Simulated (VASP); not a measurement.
# Ba2CaMoO6: formation energy of a point defect, part 2 of 4

How easily does a point defect form in Ba2CaMoO6? The host is relaxed first, then a supercell is run with and without the defect. The start is a cell from a database of measured crystal structures.

VASP 6.6.1; PBEsol, no spin polarisation; plane waves and PAW (Ba_sv, Mo, Ca_pv, O).

So far. Step 2 (Relaxing the host crystal): The run ended after 4 ionic steps, 0.056 eV below its first step, once forces and stress met EDIFFG = -0.03. The relaxed cell has a = 8.377 Å (conventional setting).

**3. The host's dielectric tensor, for the charge correction**

Charged cells interact with their images through the host's screening, so the correction needs its dielectric constant.

INCAR

```
SYSTEM = Ba2CaMoO6
PREC = Accurate
ENCUT = 400
EDIFF = 1E-08
NELM = 120
ISMEAR = 0
SIGMA = 0.05
LREAL = .FALSE.
ALGO = Normal
GGA = PS
NBANDS = 45
LWAVE = .FALSE.
LCHARG = .FALSE.
KPAR = 4
LEPSILON = .TRUE.
IBRION = 8
NSW = 1
```

POSCAR

```
Ba2CaMoO6
1.0
    0.0000000000      4.1885238700      4.1885238700
    4.1885238700      0.0000000000      4.1885238700
    4.1885238700      4.1885238700      0.0000000000
Ba Mo Ca O
2 1 1 6
Direct
    0.7500000000      0.7500000000      0.7500000000
    0.2500000000      0.2500000000      0.2500000000
    0.5000000000      0.5000000000      0.5000000000
    0.0000000000      0.0000000000      0.0000000000
    0.7307964028      0.7307964028      0.2692035972
    0.2692035972      0.2692035972      0.7307964028
    0.7307964028      0.2692035972      0.7307964028
    0.2692035972      0.7307964028      0.7307964028
    0.2692035972      0.7307964028      0.2692035972
    0.7307964028      0.2692035972      0.2692035972
```

KPOINTS

```
Automatic mesh
0
Gamma
5 5 5
0 0 0
```

Potentials, in the order of the species: Ba_sv, Mo, Ca_pv and O (PBE family, release 64).

Launch:

```sh
mpirun -np 4 vasp_std
```

What it wrote:

```text
[banner, memory and clock lines left out]
running    4 mpi-ranks, on    1 nodes
 distrk:  each k-point on    1 cores,    4 groups
 distr:  one band on    1 cores,    1 groups

 POSCAR found type information on POSCAR BaMoCaO
 POSCAR found :  4 types and      10 ions
 [... a notice as in an earlier step ...]

 LDA part: xc-table for (Slater+PW92), standard interpolation
 POSCAR, INCAR and KPOINTS ok, starting setup
 FFT: planning ... GRIDC
 FFT: planning ... GRID_SOFT
 FFT: planning ... GRID
 WAVECAR not read
 entering main loop
       N       E                     dE             d eps       ncg     rms          rms(c)
DAV:   1     0.772097107739E+03    0.77210E+03   -0.25483E+04  1000   0.158E+03
DAV:   2     0.348421930812E+02   -0.73725E+03   -0.69972E+03  1198   0.448E+02
DAV:   3    -0.846015923048E+02   -0.11944E+03   -0.11681E+03  1179   0.163E+02
DAV:   4    -0.924549112676E+02   -0.78533E+01   -0.78255E+01  1408   0.440E+01
DAV:   5    -0.926500732368E+02   -0.19516E+00   -0.19487E+00  1392   0.619E+00    0.587E+01
DAV:   6    -0.776961102084E+02    0.14954E+02   -0.90247E+01  1288   0.467E+01    0.114E+01
DAV:   7    -0.768809595643E+02    0.81515E+00   -0.16320E+01  1320   0.219E+01    0.168E+01
DAV:   8    -0.765197171118E+02    0.36124E+00   -0.16929E+00  1464   0.813E+00    0.383E+00
DAV:   9    -0.764853088360E+02    0.34408E-01   -0.27366E-01  1344   0.239E+00    0.170E+00
DAV:  10    -0.764746952302E+02    0.10614E-01   -0.65612E-02  1392   0.158E+00    0.235E-01
DAV:  11    -0.764752615320E+02   -0.56630E-03   -0.92979E-03  1448   0.504E-01    0.127E-01
DAV:  12    -0.764751618698E+02    0.99662E-04   -0.89362E-04  1448   0.211E-01    0.132E-01
DAV:  13    -0.764751462602E+02    0.15610E-04   -0.17099E-04  1427   0.649E-02    0.129E-02
DAV:  14    -0.764751475068E+02   -0.12466E-05   -0.24418E-05  1192   0.255E-02    0.516E-03
DAV:  15    -0.764751475840E+02   -0.77181E-07   -0.16787E-06  1448   0.770E-03    0.248E-03
DAV:  16    -0.764751476129E+02   -0.28926E-07   -0.38737E-07  1232   0.291E-03    0.151E-03
DAV:  17    -0.764751475782E+02    0.34705E-07   -0.74105E-08  1256   0.137E-03    0.745E-04
DAV:  18    -0.764751475763E+02    0.19481E-08   -0.70383E-09   784   0.601E-04
   1 F= -.76475148E+02 E0= -.76475148E+02  d E =-.186805E-16
 Linear response reoptimize wavefunctions to high precision
DAV:   1    -0.764751475797E+02   -0.34406E-08   -0.26746E-09   768   0.425E-04
DAV:   2    -0.764751475798E+02   -0.13279E-09   -0.79332E-10   656   0.167E-04
DAV:   3    -0.764751475799E+02   -0.76398E-10   -0.35835E-10   632   0.131E-04
 Linear response G [H, r] |phi>, progress :
  Direction:   1
       N       E                     dE             d eps       ncg     rms
RMM:   1    -0.273709954313E+03   -0.27371E+03   -0.18042E+03  1745   0.495E+02
RMM:   2    -0.271970403306E+03    0.17396E+01   -0.16662E+02  1882   0.581E+01
RMM:   3    -0.275086673328E+03   -0.31163E+01   -0.26408E+01  2133   0.177E+01
RMM:   4    -0.275918932004E+03   -0.83226E+00   -0.46401E+00  2179   0.699E+00
RMM:   5    -0.276114292267E+03   -0.19536E+00   -0.14820E+00  2252   0.370E+00
RMM:   6    -0.276249938372E+03   -0.13565E+00   -0.58720E-01  2305   0.200E+00
RMM:   7    -0.276283482417E+03   -0.33544E-01   -0.32417E-01  2338   0.140E+00
RMM:   8    -0.276313268581E+03   -0.29786E-01   -0.19126E-01  2335   0.936E-01
RMM:   9    -0.276329461058E+03   -0.16192E-01   -0.12704E-01  2319   0.734E-01
RMM:  10    -0.276343511231E+03   -0.14050E-01   -0.88051E-02  2263   0.567E-01
RMM:  11    -0.276351256925E+03   -0.77457E-02   -0.72427E-02  2273   0.481E-01
RMM:  12    -0.276360620138E+03   -0.93632E-02   -0.52941E-02  2235   0.385E-01
RMM:  13    -0.276369321899E+03   -0.87018E-02   -0.21619E-02  2228   0.315E-01
RMM:  14    -0.276371792222E+03   -0.24703E-02   -0.23535E-02  2252   0.262E-01
RMM:  15    -0.276372346814E+03   -0.55459E-03   -0.92222E-03  2246   0.242E-01
RMM:  16    -0.276373383361E+03   -0.10365E-02   -0.10181E-02  2258   0.212E-01
RMM:  17    -0.276374164429E+03   -0.78107E-03   -0.46717E-03  2276   0.198E-01
RMM:  18    -0.276374741799E+03   -0.57737E-03   -0.79386E-03  2283   0.176E-01
RMM:  19    -0.276375618375E+03   -0.87658E-03   -0.18720E-03  2305   0.160E-01
RMM:  20    -0.276377179473E+03   -0.15611E-02   -0.20124E-03  2320   0.135E-01
RMM:  21    -0.276378140538E+03   -0.96107E-03   -0.74836E-03  2323   0.128E-01
RMM:  22    -0.276378374926E+03   -0.23439E-03   -0.90037E-03  2342   0.119E-01
RMM:  23    -0.276377998441E+03    0.37649E-03   -0.24042E-03  2365   0.114E-01
RMM:  24    -0.276378614600E+03   -0.61616E-03   -0.57432E-03  2366   0.104E-01
RMM:  25    -0.276378859112E+03   -0.24451E-03   -0.26272E-03  2383   0.963E-02
RMM:  26    -0.276378116884E+03    0.74223E-03    0.40978E-03  2386   0.905E-02
RMM:  27    -0.276378694857E+03   -0.57797E-03    0.27161E-03  2405   0.841E-02
RMM:  28    -0.276379028083E+03   -0.33323E-03    0.26799E-03  2406   0.811E-02
RMM:  29    -0.276379993489E+03   -0.96541E-03   -0.10210E-02  2416   0.786E-02
RMM:  30    -0.276379084363E+03    0.90913E-03    0.34489E-03  2433   0.767E-02
 Linear response G [H, r] |phi>, progress :
  Direction:   2
       N       E                     dE             d eps       ncg     rms
RMM:   1    -0.271103041185E+03   -0.27110E+03   -0.17712E+03  1767   0.500E+02
RMM:   2    -0.271421767827E+03   -0.31873E+00   -0.16814E+02  1895   0.578E+01
RMM:   3    -0.274593721204E+03   -0.31720E+01   -0.26737E+01  2135   0.177E+01
RMM:   4    -0.275492163702E+03   -0.89844E+00   -0.47065E+00  2200   0.699E+00
RMM:   5    -0.275733031407E+03   -0.24087E+00   -0.13156E+00  2261   0.362E+00
RMM:   6    -0.275844491310E+03   -0.11146E+00   -0.59270E-01  2310   0.203E+00
RMM:   7    -0.275895829993E+03   -0.51339E-01   -0.30952E-01  2344   0.137E+00
RMM:   8    -0.275918244202E+03   -0.22414E-01   -0.20331E-01  2348   0.963E-01
RMM:   9    -0.275934489240E+03   -0.16245E-01   -0.13117E-01  2305   0.780E-01
RMM:  10    -0.275957665669E+03   -0.23176E-01   -0.87180E-02  2281   0.585E-01
RMM:  11    -0.275962858422E+03   -0.51928E-02   -0.59069E-02  2265   0.491E-01
RMM:  12    -0.275974815124E+03   -0.11957E-01   -0.44126E-02  2256   0.393E-01
RMM:  13    -0.275977548242E+03   -0.27331E-02   -0.27833E-02  2269   0.340E-01
RMM:  14    -0.275981899645E+03   -0.43514E-02   -0.81340E-03  2256   0.281E-01
RMM:  15    -0.275983995012E+03   -0.20954E-02   -0.17811E-02  2275   0.251E-01
RMM:  16    -0.275984973249E+03   -0.97824E-03   -0.78894E-04  2268   0.218E-01
RMM:  17    -0.275986099703E+03   -0.11265E-02   -0.13855E-02  2304   0.199E-01
RMM:  18    -0.275989404342E+03   -0.33046E-02   -0.26637E-02  2300   0.175E-01
[...]
RMM:   4    -0.888573736948E-01   -0.22200E-03   -0.22412E-03  3389   0.161E-01    0.415E-02
RMM:   5    -0.888393768579E-01    0.17997E-04   -0.18547E-04  3626   0.514E-02    0.334E-02
RMM:   6    -0.887023922415E-01    0.13698E-03   -0.47633E-05  3411   0.313E-02    0.352E-03
RMM:   7    -0.886939467764E-01    0.84455E-05   -0.10745E-05  3696   0.139E-02    0.199E-03
RMM:   8    -0.886976890544E-01   -0.37423E-05   -0.36098E-06  3675   0.636E-03    0.136E-03
RMM:   9    -0.886885505341E-01    0.91385E-05   -0.14243E-06  3602   0.389E-03    0.328E-04
RMM:  10    -0.886865344417E-01    0.20161E-05   -0.47753E-07  3897   0.201E-03    0.248E-04
RMM:  11    -0.886862052029E-01    0.32924E-06   -0.28489E-07  3758   0.132E-03    0.120E-04
RMM:  12    -0.886863305253E-01   -0.12532E-06   -0.25727E-07  3928   0.930E-04    0.735E-05
RMM:  13    -0.886859015640E-01    0.42896E-06   -0.75425E-08  3960   0.729E-04    0.223E-05
RMM:  14    -0.886860116996E-01   -0.11014E-06   -0.68726E-08  4035   0.612E-04    0.111E-05
RMM:  15    -0.886860212012E-01   -0.95016E-08   -0.13694E-07  4065   0.540E-04    0.104E-05
RMM:  16    -0.886860171593E-01    0.40419E-08   -0.11610E-07  4119   0.492E-04    0.142E-05
RMM:  17    -0.886860165037E-01    0.65565E-09   -0.75719E-08  4170   0.460E-04    0.228E-05
 first order change of Fermi-energy   0.59687E-04
 force on displaced ion       4 direction 1 : -10.979   0.000   0.000
 Born effective charge ion    4 direction 1 :   3.447   0.000   0.000
 Linear response progress:
  Degree of freedom:   4/  5
       N       E                     dE             d eps       ncg     rms          rms(c)
RMM:   1    -0.370806778301E+00   -0.37081E+00    0.25552E-01  7960   0.225E+00
RMM:   2    -0.367084230688E+00    0.37225E-02   -0.14476E-02  7390   0.462E-01    0.126E-01
RMM:   3    -0.368298358494E+00   -0.12141E-02   -0.19106E-03  7515   0.162E-01    0.688E-02
RMM:   4    -0.369352746138E+00   -0.10544E-02   -0.62589E-04  7727   0.965E-02    0.294E-02
RMM:   5    -0.369741069911E+00   -0.38832E-03   -0.15159E-04  8385   0.476E-02    0.127E-02
RMM:   6    -0.369719610570E+00    0.21459E-04   -0.39554E-05  8488   0.253E-02    0.210E-03
RMM:   7    -0.369749073470E+00   -0.29463E-04   -0.11702E-05  8879   0.121E-02    0.146E-03
RMM:   8    -0.369740394455E+00    0.86790E-05   -0.49185E-06  8988   0.729E-03    0.110E-03
RMM:   9    -0.369749986189E+00   -0.95917E-05   -0.21692E-06  9044   0.497E-03    0.247E-04
RMM:  10    -0.369749505145E+00    0.48104E-06   -0.89184E-07  9117   0.331E-03    0.247E-04
RMM:  11    -0.369751051493E+00   -0.15463E-05    0.57129E-07  9241   0.239E-03    0.114E-04
RMM:  12    -0.369750759194E+00    0.29230E-06   -0.22826E-08  9087   0.180E-03    0.108E-04
RMM:  13    -0.369751372583E+00   -0.61339E-06    0.20850E-06  8960   0.144E-03    0.554E-05
RMM:  14    -0.369751565556E+00   -0.19297E-06    0.37821E-07  9061   0.124E-03    0.723E-05
RMM:  15    -0.369751662045E+00   -0.96489E-07    0.11683E-06  9011   0.109E-03    0.522E-05
RMM:  16    -0.369751597580E+00    0.64465E-07    0.59113E-07  8916   0.102E-03    0.757E-05
RMM:  17    -0.369751906878E+00   -0.30930E-06    0.57856E-07  8913   0.952E-04    0.456E-05
RMM:  18    -0.369752057301E+00   -0.15042E-06    0.11020E-07  9048   0.913E-04    0.405E-05
RMM:  19    -0.369752124635E+00   -0.67333E-07    0.31901E-07  8949   0.879E-04    0.342E-05
RMM:  20    -0.369752202542E+00   -0.77908E-07   -0.23866E-08  9046   0.857E-04    0.302E-05
RMM:  21    -0.369752230069E+00   -0.27527E-07    0.75675E-08  9101   0.843E-04    0.290E-05
RMM:  22    -0.369752223345E+00    0.67239E-08   -0.77711E-08  9052   0.827E-04    0.311E-05
 first order change of Fermi-energy  -0.41229E-05
 force on displaced ion       5 direction 1 :  -3.285  -0.000  -0.000
 Born effective charge ion    5 direction 1 :  -1.873   0.000  -0.000
 Linear response progress:
  Degree of freedom:   5/  5
       N       E                     dE             d eps       ncg     rms          rms(c)
RMM:   1    -0.369216240208E+00   -0.36922E+00    0.38498E-01  3671   0.269E+00
RMM:   2    -0.371331815619E+00   -0.21156E-02   -0.20876E-02  3328   0.678E-01    0.537E-01
RMM:   3    -0.372299593499E+00   -0.96778E-03   -0.52530E-03  3295   0.295E-01    0.414E-01
RMM:   4    -0.373002138160E+00   -0.70254E-03   -0.11820E-03  3266   0.144E-01    0.182E-01
RMM:   5    -0.374020120963E+00   -0.10180E-02   -0.51395E-04  3211   0.813E-02    0.381E-02
RMM:   6    -0.374046970702E+00   -0.26850E-04   -0.75568E-05  3445   0.324E-02    0.119E-02
RMM:   7    -0.373971826275E+00    0.75144E-04   -0.38565E-05  3589   0.158E-02    0.621E-03
RMM:   8    -0.373923858684E+00    0.47968E-04   -0.11555E-05  3676   0.924E-03    0.233E-03
RMM:   9    -0.373931503985E+00   -0.76453E-05   -0.56353E-06  3748   0.444E-03    0.875E-04
RMM:  10    -0.373931445130E+00    0.58855E-07   -0.29895E-06  3939   0.224E-03    0.652E-04
RMM:  11    -0.373931874901E+00   -0.42977E-06   -0.51636E-06  3952   0.152E-03    0.289E-04
RMM:  12    -0.373931361866E+00    0.51303E-06   -0.44569E-06  3970   0.122E-03    0.111E-04
RMM:  13    -0.373931666245E+00   -0.30438E-06   -0.48683E-06  4004   0.102E-03    0.548E-05
RMM:  14    -0.373931617840E+00    0.48405E-07   -0.45190E-06  4013   0.923E-04    0.456E-05
RMM:  15    -0.373931583528E+00    0.34312E-07   -0.45727E-06  4050   0.874E-04    0.104E-05
RMM:  16    -0.373931567066E+00    0.16462E-07   -0.42886E-06  4080   0.842E-04    0.151E-05
RMM:  17    -0.373931560775E+00    0.62915E-08   -0.40463E-06  4102   0.831E-04    0.109E-05
RMM:  18    -0.373931586163E+00   -0.25388E-07   -0.39080E-06  4124   0.822E-04    0.125E-05
RMM:  19    -0.373931624158E+00   -0.37996E-07   -0.37564E-06  4155   0.820E-04    0.297E-05
RMM:  20    -0.373931666007E+00   -0.41849E-07   -0.36972E-06  4212   0.819E-04    0.441E-05
RMM:  21    -0.373931677113E+00   -0.11106E-07   -0.37472E-06  4208   0.819E-04    0.473E-05
RMM:  22    -0.373931701928E+00   -0.24815E-07   -0.36400E-06  4233   0.819E-04    0.631E-05
RMM:  23    -0.373931715910E+00   -0.13983E-07   -0.35867E-06  4282   0.819E-04    0.701E-05
RMM:  24    -0.373931783025E+00   -0.67115E-07   -0.34568E-06  4292   0.820E-04    0.908E-05
RMM:  25    -0.373931716526E+00    0.66499E-07   -0.37051E-06  4306   0.822E-04    0.442E-05
RMM:  26    -0.373931687538E+00    0.28988E-07   -0.34714E-06  4368   0.818E-04    0.350E-05
RMM:  27    -0.373931657259E+00    0.30280E-07   -0.37392E-06  4355   0.819E-04    0.220E-05
RMM:  28    -0.373931628945E+00    0.28314E-07   -0.34697E-06  4369   0.819E-04    0.116E-05
RMM:  29    -0.373931614408E+00    0.14537E-07   -0.37109E-06  4399   0.819E-04    0.545E-06
RMM:  30    -0.373931600059E+00    0.14349E-07   -0.35308E-06  4406   0.819E-04    0.255E-06
[...]
RMM:  38    -0.373931593766E+00    0.17503E-08   -0.36024E-06  4506   0.819E-04    0.316E-07
RMM:  39    -0.373931593661E+00    0.10479E-09   -0.35513E-06  4486   0.819E-04    0.418E-07
RMM:  40    -0.373931593365E+00    0.29616E-09   -0.36061E-06  4511   0.819E-04    0.327E-07
RMM:  41    -0.373931593154E+00    0.21084E-09   -0.35259E-06  4536   0.819E-04    0.405E-07
RMM:  42    -0.373931593572E+00   -0.41808E-09   -0.36164E-06  4536   0.819E-04    0.326E-07
RMM:  43    -0.373931593793E+00   -0.22090E-09   -0.35099E-06  4526   0.819E-04    0.400E-07
RMM:  44    -0.373931594094E+00   -0.30156E-09   -0.36215E-06  4563   0.819E-04    0.298E-07
RMM:  45    -0.373931593118E+00    0.97654E-09   -0.34886E-06  4540   0.819E-04    0.377E-07
RMM:  46    -0.373931593351E+00   -0.23284E-09   -0.36297E-06  4568   0.819E-04    0.301E-07
RMM:  47    -0.373931592820E+00    0.53098E-09   -0.34690E-06  4578   0.819E-04    0.378E-07
RMM:  48    -0.373931593040E+00   -0.21996E-09   -0.36418E-06  4573   0.819E-04    0.314E-07
RMM:  49    -0.373931593496E+00   -0.45643E-09   -0.34520E-06  4572   0.819E-04    0.355E-07
 first order change of Fermi-energy   0.67261E+00
 force on displaced ion       5 direction 3 :   0.000  -0.000 -21.384
 Born effective charge ion    5 direction 3 :   0.000   0.000  -4.317
 Born effective charges drift removed
 Linear response finished
```

Run time: 32 min. Hardware: 4 MPI ranks of AMD EPYC 7R43, shared host; peak memory 2.5 GiB.

(Part 2 of 4 ends here.)

[Lines on the potential files, build, host, timing and source positions are cut from VASP's logs without a mark.]

[Logs are printed without paths, hosts, clocks, repeated set-up lines and the standing remarks that a program may print on its own settings, such as how far it seeks lower states.]

[Hosts, paths, dates, database ids (printed as entryN), source tags and the programs' standing remarks are cut or masked in the printed files.]

[In band tables of VASP the shares of atoms and orbitals are scaled to a sum of 1 inside the atoms' spheres.]

[Runs that stopped without an error message from VASP are left out.]
